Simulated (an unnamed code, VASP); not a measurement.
**SiTe2 in two plane-wave programs**

One calculation is typed for both programs; each brings its own data sets. How far apart do they land? The cell is taken from a series of runs on this material, whose earlier steps may have relaxed, scaled, displaced or heated it; both programs get it as it stands.

Calculated with the unnamed code; plane waves, with VASP 6.6.1 beside it; PBE.

## Step 1: The starting structure

The cell holds 3 atoms: 1 Si and 2 Te. Cell: a = 3.650 Å, b = 3.650 Å, c = 31.000 Å, α = 90.0°, β = 90.0°, γ = 120.0°. Vacuum lies along c.

## Step 2: VASP: zone-centre phonons, PBE

Second derivatives magnify differences that forces hide, and they need a tight electronic threshold.

Lines of VASP's logs that name or quote its potential files are left out.

File INCAR:

```
SYSTEM = SiTe2
PREC = Accurate
ENCUT = 500
EDIFF = 1E-08
NELM = 120
ISMEAR = 1
SIGMA = 0.2
LREAL = .FALSE.
ALGO = Normal
GGA = PE
NBANDS = 14
LORBIT = 11
LWAVE = .FALSE.
LCHARG = .FALSE.
ISIF = 2
IBRION = 8
LASPH = .TRUE.
GGA_COMPAT = .FALSE.
NELMDL = -8
KPAR = 2
```

File POSCAR:

```
SiTe2
1.0
    3.6496020648      0.0000000000      0.0000000000
   -1.8248010324      3.1606481018      0.0000000000
    0.0000000000      0.0000000000     31.0000000000
Si Te
1 2
Direct
    0.3333333333      0.6666666667      0.3225806452
    0.6666666666      0.3333333334      0.3832849612
    0.6666666666      0.3333333334      0.2618763292
```

File KPOINTS:

```
Automatic mesh
0
Gamma
15 15 1
0 0 0
```

PAW data sets: Si and Te (PBE family, release 64).

Run with:

```bash
> mpirun -np 2 vasp_std
```

Numbers of over 12 decimals in the logs are rounded to 6 here.

What it wrote:

```text
[banner, memory and clock lines left out]
running    2 mpi-ranks, on    1 nodes
 distrk:  each k-point on    1 cores,    2 groups
 distr:  one band on    1 cores,    1 groups

 POSCAR found type information on POSCAR SiTe
 POSCAR found :  2 types and       3 ions
 LDA part: xc-table for (Slater+PW92), standard interpolation
 POSCAR, INCAR and KPOINTS ok, starting setup
 FFT: planning ... GRIDC
 FFT: planning ... GRID_SOFT
 FFT: planning ... GRID
 WAVECAR not read
 entering main loop
       N       E                     dE             d eps       ncg     rms          rms(c)
DAV:   1     0.102761300808E+03    0.10276E+03   -0.42501E+03   756   0.733E+02
DAV:   2    -0.878165358058E+00   -0.10364E+03   -0.96574E+02  1266   0.123E+02
DAV:   3    -0.106012867908E+02   -0.97231E+01   -0.95906E+01  1048   0.468E+01
DAV:   4    -0.108658409429E+02   -0.26455E+00   -0.26420E+00   980   0.972E+00
DAV:   5    -0.108761996392E+02   -0.10359E-01   -0.10358E-01  1236   0.202E+00
DAV:   6    -0.108762915892E+02   -0.91950E-04   -0.91950E-04  1060   0.167E-01
DAV:   7    -0.108762964979E+02   -0.49088E-05   -0.49084E-05  1234   0.341E-02
DAV:   8    -0.108762965856E+02   -0.87648E-07   -0.87371E-07  1082   0.349E-03    0.804E+00
DAV:   9    -0.108117353669E+02    0.64561E-01   -0.74542E-02   942   0.199E+00    0.447E+00
DAV:  10    -0.108009125572E+02    0.10823E-01   -0.45095E-02  1026   0.123E+00    0.551E-01
DAV:  11    -0.108008038078E+02    0.10875E-03   -0.40810E-03  1028   0.397E-01    0.299E-01
DAV:  12    -0.108006425135E+02    0.16129E-03   -0.44360E-04  1138   0.128E-01    0.130E-01
DAV:  13    -0.108005099035E+02    0.13261E-03   -0.19041E-04  1002   0.745E-02    0.340E-02
DAV:  14    -0.108005278829E+02   -0.17979E-04   -0.19437E-05   948   0.250E-02    0.171E-02
[...]
DAV:  21    -0.108007855278E+02   -0.51777E-05   -0.99367E-08   920   0.901E-04    0.310E-04
DAV:  22    -0.108007868013E+02   -0.12736E-05   -0.13302E-08   950   0.331E-04    0.107E-04
DAV:  23    -0.108007882343E+02   -0.14330E-05   -0.22202E-08   888   0.382E-04    0.105E-04
DAV:  24    -0.108007887200E+02   -0.48569E-06   -0.33040E-09   768   0.172E-04    0.567E-05
DAV:  25    -0.108007889875E+02   -0.26751E-06   -0.10428E-09   664   0.111E-04    0.674E-05
DAV:  26    -0.108007890400E+02   -0.52433E-07    0.41154E-10   712   0.461E-05    0.193E-05
DAV:  27    -0.108007890585E+02   -0.18558E-07    0.57002E-10   638   0.254E-05    0.208E-05
DAV:  28    -0.108007890629E+02   -0.44022E-08    0.65529E-10   630   0.142E-05
   1 F= -.10800789E+02 E0= -.10801735E+02  d E =0.283867E-02
 Linear response reoptimize wavefunctions to high precision
DAV:   1    -0.108007890632E+02   -0.26705E-09    0.65927E-10   714   0.549E-06
DAV:   2    -0.108007890632E+02   -0.68212E-11    0.66109E-10   564   0.270E-06
 Linear response DOF=           4
 Linear response progress:
  Degree of freedom:   1/  4
       N       E                     dE             d eps       ncg     rms          rms(c)
RMM:   1    -0.164382096396E-01   -0.16438E-01    0.57143E-03  7349   0.731E-01
RMM:   2    -0.148414745872E-01    0.15967E-02   -0.10526E-03  5028   0.179E-01    0.637E-02
RMM:   3    -0.148225882986E-01    0.18886E-04   -0.44396E-05  4989   0.416E-02    0.365E-02
RMM:   4    -0.148176328002E-01    0.49555E-05   -0.13410E-05  5116   0.236E-02    0.434E-03
RMM:   5    -0.148115782736E-01    0.60545E-05   -0.75887E-07  5410   0.602E-03    0.171E-03
RMM:   6    -0.148072497499E-01    0.43285E-05   -0.74979E-08  5477   0.151E-03    0.485E-04
RMM:   7    -0.148075034481E-01   -0.25370E-06   -0.13170E-08  5536   0.537E-04    0.127E-04
RMM:   8    -0.148079859776E-01   -0.48253E-06   -0.15228E-08  5635   0.172E-04    0.284E-05
RMM:   9    -0.148078720024E-01    0.11398E-06    0.85027E-10  5655   0.615E-05    0.116E-05
RMM:  10    -0.148078319679E-01    0.40034E-07   -0.20683E-09  5841   0.184E-05    0.290E-06
RMM:  11    -0.148078359874E-01   -0.40195E-08   -0.18728E-09  5505   0.879E-06    0.694E-07
 first order change of Fermi-energy  -0.27705E-04
 force on displaced ion       1 direction 1 :  -2.282   0.000   0.000
 Linear response progress:
  Degree of freedom:   2/  4
       N       E                     dE             d eps       ncg     rms          rms(c)
RMM:   1    -0.339836163615E-01   -0.33984E-01    0.45579E-02  1878   0.923E-01
RMM:   2    -0.315064578481E-01    0.24772E-02   -0.21838E-03  1231   0.274E-01    0.154E-01
RMM:   3    -0.315297134911E-01   -0.23256E-04   -0.15455E-04  1227   0.726E-02    0.749E-02
RMM:   4    -0.315767663328E-01   -0.47053E-04   -0.32301E-05  1337   0.292E-02    0.253E-02
RMM:   5    -0.315612421048E-01    0.15524E-04   -0.17359E-05  1294   0.146E-02    0.103E-02
RMM:   6    -0.315704498248E-01   -0.92077E-05   -0.15285E-06  1311   0.771E-03    0.446E-03
RMM:   7    -0.315680699930E-01    0.23798E-05   -0.91386E-08  1341   0.207E-03    0.552E-04
RMM:   8    -0.315697092413E-01   -0.16392E-05   -0.78355E-08  1349   0.915E-04    0.245E-04
RMM:   9    -0.315700440185E-01   -0.33478E-06   -0.48315E-08  1374   0.434E-04    0.152E-04
RMM:  10    -0.315695411169E-01    0.50290E-06   -0.41653E-08  1321   0.472E-04    0.725E-05
RMM:  11    -0.315695939078E-01   -0.52791E-07   -0.25985E-08  1417   0.294E-04    0.474E-05
RMM:  12    -0.315695768865E-01    0.17021E-07   -0.29176E-08  1393   0.253E-04    0.288E-05
RMM:  13    -0.315695143636E-01    0.62523E-07   -0.52773E-08  1465   0.129E-04    0.204E-05
RMM:  14    -0.315695066266E-01    0.77370E-08   -0.60678E-08  1448   0.136E-04    0.101E-05
 first order change of Fermi-energy  -0.12856E-04
 force on displaced ion       1 direction 3 :  -0.000   0.000  -1.614
 Linear response progress:
  Degree of freedom:   3/  4
       N       E                     dE             d eps       ncg     rms          rms(c)
RMM:   1    -0.385664893660E-01   -0.38566E-01    0.29949E-02  7441   0.978E-01
RMM:   2    -0.382319893001E-01    0.33450E-03   -0.16951E-03  5098   0.258E-01    0.461E-02
RMM:   3    -0.382579722170E-01   -0.25983E-04   -0.10037E-04  5115   0.594E-02    0.348E-02
RMM:   4    -0.382612302846E-01   -0.32581E-05   -0.96698E-06  5402   0.193E-02    0.199E-02
RMM:   5    -0.382702053022E-01   -0.89750E-05   -0.33011E-06  5226   0.116E-02    0.224E-03
RMM:   6    -0.382660129374E-01    0.41924E-05   -0.25801E-07  5632   0.294E-03    0.851E-04
RMM:   7    -0.382631491012E-01    0.28638E-05   -0.47023E-08  5562   0.806E-04    0.314E-04
RMM:   8    -0.382628896013E-01    0.25950E-06    0.12809E-08  5677   0.262E-04    0.213E-04
RMM:   9    -0.382631117198E-01   -0.22212E-06   -0.17639E-09  5648   0.126E-04    0.581E-05
RMM:  10    -0.382633098056E-01   -0.19809E-06    0.15938E-08  5724   0.495E-05    0.112E-05
RMM:  11    -0.382633236260E-01   -0.13820E-07    0.22494E-08  5683   0.199E-05    0.324E-06
RMM:  12    -0.382633275837E-01   -0.39577E-08    0.62995E-09  6032   0.614E-06    0.988E-07
 first order change of Fermi-energy   0.23052E-04
 force on displaced ion       2 direction 1 :  -0.978   0.000  -0.000
 Linear response progress:
  Degree of freedom:   4/  4
       N       E                     dE             d eps       ncg     rms          rms(c)
RMM:   1    -0.823915302840E-01   -0.82392E-01    0.56158E-02  1722   0.107E+00
RMM:   2    -0.815829183766E-01    0.80861E-03   -0.26467E-03  1240   0.307E-01    0.850E-02
RMM:   3    -0.815568853576E-01    0.26033E-04   -0.18711E-04  1260   0.806E-02    0.643E-02
RMM:   4    -0.815356615787E-01    0.21224E-04   -0.46328E-05  1312   0.339E-02    0.276E-02
RMM:   5    -0.815284554277E-01    0.72062E-05   -0.15576E-05  1336   0.176E-02    0.122E-02
RMM:   6    -0.815252771034E-01    0.31783E-05   -0.34695E-06  1307   0.725E-03    0.864E-03
RMM:   7    -0.815297748508E-01   -0.44977E-05   -0.37688E-07  1332   0.341E-03    0.132E-03
RMM:   8    -0.815292577669E-01    0.51708E-06   -0.33741E-08  1339   0.971E-04    0.641E-04
RMM:   9    -0.815303017412E-01   -0.10440E-05   -0.53830E-08  1384   0.751E-04    0.320E-04
RMM:  10    -0.815309182773E-01   -0.61654E-06   -0.89551E-09  1401   0.254E-04    0.194E-04
RMM:  11    -0.815329474794E-01   -0.20292E-05   -0.71375E-08  1355   0.677E-04    0.156E-04
RMM:  12    -0.815329300685E-01    0.17411E-07   -0.74475E-10  1417   0.128E-04    0.120E-04
RMM:  13    -0.815333105089E-01   -0.38044E-06    0.15702E-08  1410   0.241E-04    0.413E-05
RMM:  14    -0.815334576523E-01   -0.14714E-06    0.59914E-08  1481   0.136E-04    0.332E-05
RMM:  15    -0.815334403583E-01    0.17294E-07   -0.14136E-08  1458   0.125E-04    0.266E-05
RMM:  16    -0.815334679566E-01   -0.27598E-07    0.22157E-08  1471   0.349E-05    0.146E-05
RMM:  17    -0.815335018696E-01   -0.33913E-07   -0.74399E-09  1444   0.318E-05    0.475E-06
RMM:  18    -0.815335138763E-01   -0.12007E-07    0.22485E-09  1349   0.123E-05    0.351E-06
RMM:  19    -0.815335145097E-01   -0.63344E-09    0.42889E-09  1309   0.985E-06    0.310E-06
 first order change of Fermi-energy   0.30278E+00
 force on displaced ion       2 direction 3 :  -0.000  -0.000  -3.737
 Linear response finished
```

OUTCAR, selected parts (step 2):

```text
ion  position               nearest neighbor table
   1  0.333  0.667  0.323-   2 2.83   3 2.83   2 2.83   3 2.83   2 2.83   3 2.83
   2  0.667  0.333  0.383-   1 2.83   1 2.83   1 2.83
   3  0.667  0.333  0.262-   1 2.83   1 2.83   1 2.83

  LATTYP: Found a hexagonal cell.
 ALAT       =     3.6496020648
 C/A-ratio  =     8.4940767376

 Subroutine GETGRP returns: Found 12 space group operations
 (whereof  6 operations were pure point group operations)

The static configuration has the point symmetry C_3v.
 The point group associated with its full space group is D_3h.

 Found     27 irreducible k-points:

   k-points           NKPTS =     27   k-points in BZ     NKDIM =     27   number of bands    NBANDS=     14

   dimension x,y,z NGX =    28 NGY =   28 NGZ =  240
   dimension x,y,z NGXF=    56 NGYF=   56 NGZF=  480

   ENCUT  =  500.0 eV  36.75 Ry    6.06 a.u.   6.65  6.65 56.52*2*pi/ulx,y,z

   NELECT =      16.0000    total number of electrons

 k-points in reciprocal lattice and weights: Automatic mesh
   0.00000000  0.00000000  0.00000000       0.004
   0.06666667 -0.00000000  0.00000000       0.027
   0.13333333  0.00000000  0.00000000       0.027
   0.20000000  0.00000000  0.00000000       0.027
   0.26666667  0.00000000  0.00000000       0.027
   0.33333333  0.00000000  0.00000000       0.027
   0.40000000  0.00000000  0.00000000       0.027
   0.46666667 -0.00000000  0.00000000       0.027
   0.06666667  0.06666667  0.00000000       0.027
[...]
0.33333333  0.26666667  0.00000000       0.053
   0.33333333  0.33333333  0.00000000       0.009

 average (electrostatic) potential at core
       1 -92.2966       2 -96.8031       3 -96.8031

  Total       -1.0520905     -1.0520905      0.0180080      0.0000000      0.0000000      0.0000000
  in kB       -4.7138997     -4.7138997      0.0806851      0.0000000      0.0000000      0.0000000
  external PRESSURE =      -3.1157048 kB  Pullay stress =       0.0000000 kB

  energy-cutoff  :      500.00
  volume of cell :      357.59
      direct lattice vectors                 reciprocal lattice vectors
     3.649602065  0.000000000  0.000000000     0.274002475  0.158195403  0.000000000
    -1.824801032  3.160648102  0.000000000     0.000000000  0.316390806  0.000000000
     0.000000000  0.000000000 31.000000000     0.000000000  0.000000000  0.032258065

 POSITION                                       TOTAL-FORCE (eV/Angst)
 -----------------------------------------------------------------------------------
     -0.00000      2.10710     10.00000         0.000000      0.000000      0.000000
      1.82480      1.05355     11.88183         0.000000     -0.000000      0.005777
      1.82480      1.05355      8.11817        -0.000000      0.000000     -0.005777
 -----------------------------------------------------------------------------------
    total drift:                                0.000000     -0.000000     -0.000002

 Eigenvectors and eigenvalues of the dynamical matrix
 ----------------------------------------------------

   1 f  =    4.695450 THz    29.502379 2PiTHz  156.623337 cm-1    19.418810 meV
             X         Y         Z           dx          dy          dz
     -0.000000  2.107099 10.000000    -0.949108   -0.000006    0.000000
      1.824801  1.053549 11.881834     0.222704    0.000001   -0.000000
      1.824801  1.053549  8.118166     0.222704    0.000001    0.000000

   2 f  =    4.695450 THz    29.502379 2PiTHz  156.623337 cm-1    19.418810 meV
             X         Y         Z           dx          dy          dz
     -0.000000  2.107099 10.000000    -0.000006    0.949108   -0.000000
      1.824801  1.053549 11.881834     0.000001   -0.222704   -0.000000
      1.824801  1.053549  8.118166     0.000001   -0.222704   -0.000000

   3 f  =    3.948680 THz    24.810290 2PiTHz  131.713798 cm-1    16.330422 meV
             X         Y         Z           dx          dy          dz
     -0.000000  2.107099 10.000000    -0.000000   -0.000000   -0.949161
      1.824801  1.053549 11.881834     0.000000    0.000000    0.222591
      1.824801  1.053549  8.118166    -0.000000   -0.000000    0.222591

   4 f  =    3.573501 THz    22.452967 2PiTHz  119.199154 cm-1    14.778805 meV
             X         Y         Z           dx          dy          dz
     -0.000000  2.107099 10.000000    -0.000000    0.000000   -0.000000
      1.824801  1.053549 11.881834     0.000000   -0.000000    0.707107
      1.824801  1.053549  8.118166    -0.000000    0.000000   -0.707107

   5 f  =    1.248089 THz     7.841977 2PiTHz   41.631783 cm-1     5.161681 meV
             X         Y         Z           dx          dy          dz
     -0.000000  2.107099 10.000000    -0.000000   -0.000000   -0.000000
      1.824801  1.053549 11.881834    -0.707107   -0.000002    0.000000
      1.824801  1.053549  8.118166     0.707107    0.000002   -0.000000

   6 f  =    1.248089 THz     7.841977 2PiTHz   41.631783 cm-1     5.161681 meV
             X         Y         Z           dx          dy          dz
     -0.000000  2.107099 10.000000    -0.000000    0.000000    0.000000
      1.824801  1.053549 11.881834     0.000002   -0.707107    0.000000
      1.824801  1.053549  8.118166    -0.000002    0.707107    0.000000

   7 f/i=    0.000312 THz     0.001961 2PiTHz    0.010408 cm-1     0.001290 meV
             X         Y         Z           dx          dy          dz
     -0.000000  2.107099 10.000000     0.000000   -0.000000   -0.314791
      1.824801  1.053549 11.881834     0.000000   -0.000000   -0.671158
      1.824801  1.053549  8.118166     0.000000   -0.000000   -0.671158

   8 f/i=    0.000419 THz     0.002633 2PiTHz    0.013977 cm-1     0.001733 meV
             X         Y         Z           dx          dy          dz
     -0.000000  2.107099 10.000000     0.066805   -0.307784    0.000000
      1.824801  1.053549 11.881834     0.142354   -0.655849    0.000000
      1.824801  1.053549  8.118166     0.142354   -0.655849    0.000000

   9 f/i=    0.000419 THz     0.002633 2PiTHz    0.013977 cm-1     0.001733 meV
             X         Y         Z           dx          dy          dz
     -0.000000  2.107099 10.000000    -0.307784   -0.066805    0.000000
      1.824801  1.053549 11.881834    -0.655849   -0.142354    0.000000
      1.824801  1.053549  8.118166    -0.655849   -0.142354    0.000000

 ELASTIC MODULI CONTR FROM IONIC RELAXATION (kBar)
 Direction    XX          YY          ZZ          XY          YZ          ZX
 --------------------------------------------------------------------------------
 XX         -23.1708     -9.5828    -58.8566     -0.0000      0.0000     -0.0000
 YY          -9.5828    -23.1708    -58.8566      0.0000      0.0000      0.0000
 ZZ         -58.8566    -58.8566   -211.5252     -0.0000      0.0000     -0.0000
 XY          -0.0000      0.0000     -0.0000     -6.7940     -0.0000      0.0000
 YZ           0.0000      0.0000      0.0000     -0.0000     -1.8305      0.0000
 ZX          -0.0000      0.0000     -0.0000     -0.0000      0.0000    -67.9119
 --------------------------------------------------------------------------------
```

(Continued in part 2 of 2.)

[Lines on the potential files, build, host, timing and source positions are cut from VASP's logs without a mark.]

[Logs are printed without paths, hosts, clocks, repeated set-up lines and the standing remarks that a program may print on its own settings, such as how far it seeks lower states.]

[Hosts, paths, dates, database ids (printed as entryN), source tags and the programs' standing remarks are cut or masked in the printed files.]

[VASP runs that did not converge can be left out without a line of their own.]
